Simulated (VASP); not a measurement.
All values below come from r2SCAN meta-GGA, VASP's PBE PAW potentials (set 64) (plane waves; VASP).

A VASP calculation is set up with these files.

INCAR:
```
LWAVE=F
LMAXMIX=6   # l cut-off of mixed one-centre charges
SYSTEM=HgTe
LMIXTAU=T
IBRION=2
EDIFF=1E-6   # SCF stop (eV)
NELM=100   # most electronic steps
PREC=Accurate
SIGMA=0.05   # width (eV)
LCHARG=F
LREAL=F   # projection in real space or not
NSW=60   # most ionic steps
ISIF=4   # ions and shape, fixed volume
ISMEAR=0
LASPH=T
ALGO=Normal   # blocked Davidson
EDIFFG=-0.01   # ionic stop
METAGGA=R2SCAN
ENCUT=400   # plane-wave cut-off (eV)
```

POSCAR:
```
HgTe
1.0
  4.6974280000   0.0000000000   0.0000000000
 -2.3487140000   4.0680920000   0.0000000000
  0.0000000000   0.0000000000  16.0000000000
Hg Te
1 1
Direct
  0.6666670000   0.3333330000   0.5000000000
  0.3333330000   0.6666670000   0.5000000000
```

### KPOINTS
```
kpoints
0
gamma
  6 6 1
0 0 0
```

POTCAR, in this order: Hg Te (PBE.64 set). Program: vasp_std.

The cell holds a wide vacuum, so values per volume refer to the whole cell. Unless said otherwise, spin-orbit coupling is left out, though it shifts the bands of the heavy elements here.

Task: Predict the energy per atom (σ→0), band gap (on the k-mesh).

Result: 
```json
{
  "energy per atom (σ→0)": "-37.339 eV/atom",
  "band gap (on the k-mesh)": "none (metal, semimetal or under 0.01 eV)"
}
```

### OSZICAR
```
...
DAV:  12    -0.746778107584E+02   -0.12775E-03   -0.49404E-05   187   0.854E-02    0.211E-03
DAV:  13    -0.746776834426E+02    0.12732E-03   -0.73876E-05   182   0.857E-02    0.110E-03
DAV:  14    -0.746777934830E+02   -0.11004E-03   -0.59946E-05   182   0.715E-02    0.858E-04
DAV:  15    -0.746778050280E+02   -0.11545E-04   -0.16071E-05   202   0.485E-02    0.914E-04
DAV:  16    -0.746778109953E+02   -0.59673E-05   -0.91939E-06   182   0.394E-02    0.866E-04
DAV:  17    -0.746778239416E+02   -0.12946E-04   -0.47762E-06   182   0.276E-02    0.720E-04
DAV:  18    -0.746778246439E+02   -0.70237E-06   -0.15320E-06   142   0.144E-02
   3 F= -.74677825E+02 E0= -.74677041E+02  d E =-.966827E-02
```

The cell is a hypothetical flat honeycomb sheet with vacuum, built from a generated structure. Symmetry keeps it flat during the relaxation, so buckling was not tested, and the energy and gap are those of the flat sheet.
